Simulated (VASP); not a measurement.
Calculation: PBE GGA, VASP's PBE PAW potentials (set 64) (plane waves; VASP 6.6.1).

A VASP calculation is set up with these files.

### INCAR
```
SYSTEM = RuAl
PREC = Accurate
ENCUT = 480
EDIFF = 1E-7
NELM = 100
ALGO = Normal
LREAL = .FALSE.
LASPH = .TRUE.
ISMEAR = 1
SIGMA = 0.1
GGA = PE
LMAXMIX = 4
LWAVE = .FALSE.
LCHARG = .FALSE.
ISIF = 2
```

### KPOINTS
```
Automatic
0
G
  12 12 12
```

File POSCAR:
```
RuAl
1
    3.0013501380     0.0000000000     0.0000000000
   -0.0000000000     3.0013501380    -0.0000000000
    0.0000000000     0.0000000000     3.0013501380
Al Ru
1 1
Direct
  0.5000000000   0.5000000000   0.5000000000
  0.0499775078   0.0000000000   0.0000000000
```

POTCAR, in this order: Al Ru_pv (PBE.64 set). Program: vasp_std.

What VASP printed:

File OSZICAR:
```
       N       E                     dE             d eps       ncg     rms          rms(c)
DAV:   1     0.101784616705E+03    0.10178E+03   -0.88386E+03  4736   0.126E+03
DAV:   2    -0.127633758281E+02   -0.11455E+03   -0.10997E+03  5080   0.334E+02
DAV:   3    -0.148264071237E+02   -0.20630E+01   -0.20107E+01  5644   0.454E+01
DAV:   4    -0.148473769421E+02   -0.20970E-01   -0.20963E-01  5464   0.457E+00
DAV:   5    -0.148478958352E+02   -0.51889E-03   -0.51888E-03  5836   0.637E-01    0.120E+01
DAV:   6    -0.142722824587E+02    0.57561E+00   -0.35894E+00  5004   0.216E+01    0.239E+00
DAV:   7    -0.141971185495E+02    0.75164E-01   -0.28968E-01  4984   0.638E+00    0.205E+00
DAV:   8    -0.141805828258E+02    0.16536E-01   -0.20513E-02  5240   0.141E+00    0.210E-01
DAV:   9    -0.141803847373E+02    0.19809E-03   -0.41402E-04  5472   0.222E-01    0.125E-01
DAV:  10    -0.141803732815E+02    0.11456E-04   -0.72689E-05  5340   0.940E-02    0.287E-02
DAV:  11    -0.141803723501E+02    0.93146E-06   -0.10116E-05  5380   0.445E-02    0.832E-03
DAV:  12    -0.141803723253E+02    0.24789E-07   -0.57669E-07  5676   0.936E-03
   1 F= -.14180372E+02 E0= -.14180334E+02  d E =-.115322E-03
```

OUTCAR:
```
------------------------ aborting loop because EDIFF is reached ----------------------------------------
  FORCE on cell =-STRESS in cart. coord.  units (eV):
  Direction    XX          YY          ZZ          XY          YZ          ZX
  --------------------------------------------------------------------------------------
  Total        0.1606690      0.4328586      0.4328586     -0.0000000     -0.0000000      0.0000000
  in kB        9.5212195     25.6511412     25.6511412     -0.0000000     -0.0000000      0.0000000
  external PRESSURE =      20.2745006 kB  Pullay stress =       0.0000000 kB
  volume of cell :       27.04
      direct lattice vectors                 reciprocal lattice vectors
     3.001350138  0.000000000  0.000000000     0.333183385  0.000000000  0.000000000
     0.000000000  3.001350138  0.000000000     0.000000000  0.333183385  0.000000000
     0.000000000  0.000000000  3.001350138     0.000000000  0.000000000  0.333183385
 POSITION                                       TOTAL-FORCE (eV/Angst)
 -----------------------------------------------------------------------------------
      1.50068      1.50068      1.50068         1.126155     -0.000000      0.000000
      0.15000      0.00000      0.00000        -1.126155      0.000000     -0.000000
 -----------------------------------------------------------------------------------
    total drift:                                0.000148      0.000000      0.000000
  FREE ENERGIE OF THE ION-ELECTRON SYSTEM (eV)
  ---------------------------------------------------
  free  energy   TOTEN  =       -14.1803723253 eV

  energy  without entropy=      -14.1802570036  energy(sigma->0) =      -14.18033388
```
(Selected blocks of OUTCAR.)

The compound is RuAl in the CsCl type structure. This cell was strained or had an atom moved on purpose. The electron count is odd and the run is not spin-polarised, which forces a metal.
